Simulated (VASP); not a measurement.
Computed with PBE GGA with D3 dispersion (zero damping), VASP's PBE PAW potentials (set 64) (plane waves; VASP 6.6.1).

VASP ran on this input.

POSCAR:
```
YN
1
    0.0000000000     2.4351069394     2.4351069394
    2.4351069394     0.0000000000     2.4351069394
    2.4351069394     2.4351069394    -0.0000000000
Y N
1 1
Direct
  0.0000000000   0.0000000000   0.0000000000
  0.5000000000   0.5000000000   0.5000000000
```

KPOINTS:
```
Regular mesh
0
gamma
 10 10 10
```

**INCAR**
```
# general
SYSTEM  = YN
PREC    = Accurate
ENCUT   = 520
LREAL   = .False.
LASPH   = .True.

# electronic loop
EDIFF   = 1E-7
NELM    = 100
ALGO    = Normal
LMAXMIX = 4

# smearing
ISMEAR  = -5

# functional
GGA     = PE
IVDW    = 11

# ions
ISIF    = 2

# output
LWAVE   = .False.
LCHARG  = .True.
LORBIT  = 11
NEDOS   = 601
```

POTCAR, in this order: Y_sv N (PBE.64 set). Program: vasp_std.

Output

OUTCAR:
```
 ion  position               nearest neighbor table
   1  0.000  0.000  0.000-   2 2.44   2 2.44   2 2.44   2 2.44   2 2.44   2 2.44
   2  0.500  0.500  0.500-   1 2.44   1 2.44   1 2.44   1 2.44   1 2.44   1 2.44
  LATTYP: Found a face centered cubic cell.
 ALAT       =     4.8702138788
 Subroutine PRICEL returns:
 Original cell was already a primitive cell.
 Subroutine GETGRP returns: Found 48 space group operations
The static configuration has the point symmetry O_h .
The dynamic configuration has the point symmetry O_h .
 Subroutine INISYM returns: Found 48 space group operations
 Subroutine IBZKPT returns following result:
 Found     47 irreducible k-points:

 Following reciprocal coordinates:
            Coordinates               Weight
  0.000000  0.000000  0.000000      1.000000
  0.100000  0.000000  0.000000      8.000000
  0.200000  0.000000  0.000000      8.000000
  0.300000  0.000000  0.000000      8.000000
  0.400000  0.000000  0.000000      8.000000
  0.500000  0.000000  0.000000      4.000000
  0.100000  0.100000  0.000000      6.000000
  0.200000  0.100000  0.000000     24.000000
  0.300000  0.100000  0.000000     24.000000
  0.400000  0.100000  0.000000     24.000000
  0.500000  0.100000  0.000000     24.000000
 -0.400000  0.100000  0.000000     24.000000
 -0.300000  0.100000  0.000000     24.000000
 -0.200000  0.100000  0.000000     24.000000
 -0.100000  0.100000  0.000000     12.000000
  0.200000  0.200000  0.000000      6.000000
  0.300000  0.200000  0.000000     24.000000
  0.400000  0.200000  0.000000     24.000000
  0.500000  0.200000  0.000000     24.000000
 -0.400000  0.200000  0.000000     24.000000
 -0.300000  0.200000  0.000000     24.000000
 -0.200000  0.200000  0.000000     12.000000
  0.300000  0.300000  0.000000      6.000000
  0.400000  0.300000  0.000000     24.000000
...
```

OSZICAR:
```
       N       E                     dE             d eps       ncg     rms          rms(c)
DAV:   1     0.538572368234E+02    0.53857E+02   -0.86604E+03  1136   0.133E+03
DAV:   2    -0.185818158098E+02   -0.72439E+02   -0.67131E+02  1496   0.254E+02
DAV:   3    -0.218103013809E+02   -0.32285E+01   -0.32003E+01  1476   0.471E+01
DAV:   4    -0.219122602125E+02   -0.10196E+00   -0.10191E+00  1460   0.786E+00
DAV:   5    -0.219147523166E+02   -0.24921E-02   -0.24920E-02  1448   0.105E+00    0.321E+01
DAV:   6    -0.183911394225E+02    0.35236E+01   -0.17918E+01  1340   0.309E+01    0.329E+01
DAV:   7    -0.182411666719E+02    0.14997E+00   -0.13319E+00  1424   0.875E+00    0.244E+01
DAV:   8    -0.182357374729E+02    0.54292E-02   -0.29037E-01  1336   0.500E+00    0.877E+00
DAV:   9    -0.182216093006E+02    0.14128E-01   -0.59452E-02  1440   0.192E+00    0.717E-01
DAV:  10    -0.182217155454E+02   -0.10624E-03   -0.92120E-04  1336   0.310E-01    0.610E-01
DAV:  11    -0.182218784198E+02   -0.16287E-03   -0.94421E-04  1304   0.334E-01    0.843E-02
DAV:  12    -0.182218723028E+02    0.61170E-05   -0.84746E-05  1324   0.897E-02    0.137E-01
DAV:  13    -0.182218718452E+02    0.45766E-06   -0.36548E-06  1548   0.194E-02    0.380E-02
DAV:  14    -0.182218713315E+02    0.51365E-06   -0.85830E-07  1384   0.877E-03    0.154E-02
DAV:  15    -0.182218709475E+02    0.38399E-06   -0.45186E-07  1288   0.692E-03    0.486E-04
DAV:  16    -0.182218709262E+02    0.21343E-07   -0.78389E-09   624   0.101E-03
   1 F= -.18702353E+02 E0= -.18702353E+02  d E =0.000000E+00
```

File OUTCAR:
```
------------------------ aborting loop because EDIFF is reached ----------------------------------------
 Edisp (eV)   -0.48048
  FORCE on cell =-STRESS in cart. coord.  units (eV):
  Direction    XX          YY          ZZ          XY          YZ          ZX
  --------------------------------------------------------------------------------------
  Total      -0.00683    -0.00683    -0.00683     0.00000     0.00000     0.00000
  in kB      -0.37916    -0.37916    -0.37916     0.00000     0.00000     0.00000
  external pressure =       -0.38 kB  Pullay stress =        0.00 kB
  volume of cell :       28.88
      direct lattice vectors                 reciprocal lattice vectors
     0.000000000  2.435106939  2.435106939    -0.205329791  0.205329791  0.205329791
     2.435106939  0.000000000  2.435106939     0.205329791 -0.205329791  0.205329791
     2.435106939  2.435106939  0.000000000     0.205329791  0.205329791 -0.205329791
 POSITION                                       TOTAL-FORCE (eV/Angst)
 -----------------------------------------------------------------------------------
      0.00000      0.00000      0.00000         0.000000     -0.000000      0.000000
      2.43511      2.43511      2.43511        -0.000000      0.000000     -0.000000
 -----------------------------------------------------------------------------------
    total drift:                                0.000000      0.000000      0.000000
  FREE ENERGIE OF THE ION-ELECTRON SYSTEM (eV)
  ---------------------------------------------------
  free  energy   TOTEN  =       -18.7023525998 eV

  energy  without entropy=      -18.7023525998  energy(sigma->0) =      -18.70235260

 total charge

# of ion       s       p       d       f       tot
--------------------------------------------------
    1        2.196   6.551   1.080   0.097   9.923
    2        1.245   2.420   0.000   0.000   3.665
--------------------------------------------------
tot          3.441   8.971   1.080   0.097  13.588
```
(Selected blocks of OUTCAR.)

File OUTCAR:
```
 val. band max:        4.2228469224   @ k =   0.0000   0.0000   0.0000

 cond. band min:       4.3912973683   @ k =   0.5000   0.5000   0.0000


 Fermi energy:         4.2398411096

 k-point     1 :       0.0000    0.0000    0.0000
  band No.  band energies     occupation
      1     -36.5591      2.00000
      2     -16.1925      2.00000
      3     -16.1925      2.00000
      4     -16.1925      2.00000
      5      -8.7205      2.00000
      6       4.2228      2.00000
      7       4.2228      2.00000
      8       4.2228      2.00000
      9       7.3815      0.00000
     10       7.3815      0.00000
     11       7.3815      0.00000
     12       8.4824      0.00000

 k-point     2 :       0.1000    0.0000    0.0000
  band No.  band energies     occupation
      1     -36.5473      2.00000
      2     -16.3222      2.00000
      3     -16.2009      2.00000
      4     -16.2009      2.00000
      5      -8.5406      2.00000
      6       3.5960      2.00000
      7       3.8781      2.00000
      8       3.8781      2.00000
      9       7.4599      0.00000
     10       7.6300      0.00000
     11       7.6300      0.00000
     12       9.0601      0.00000

 k-point     3 :       0.2000    0.0000    0.0000
  band No.  band energies     occupation
      1     -36.5161      2.00000
      2     -16.6399      2.00000
      3     -16.2227      2.00000
      4     -16.2227      2.00000
      5      -8.0829      2.00000
      6       2.3839      2.00000
      7       3.1808      2.00000
      8       3.1808      2.00000
      9       7.6875      0.00000
     10       8.2903      0.00000
     11       8.2903      0.00000
     12      10.2754      0.00000

 k-point     4 :       0.3000    0.0000    0.0000
  band No.  band energies     occupation
      1     -36.4772      2.00000
      2     -16.9979      2.00000
      3     -16.2494      2.00000
      4     -16.2494      2.00000
      5      -7.5302      2.00000
      6       1.2272      2.00000
...
```

The compound is YN in the rock salt structure. It was relaxed first.
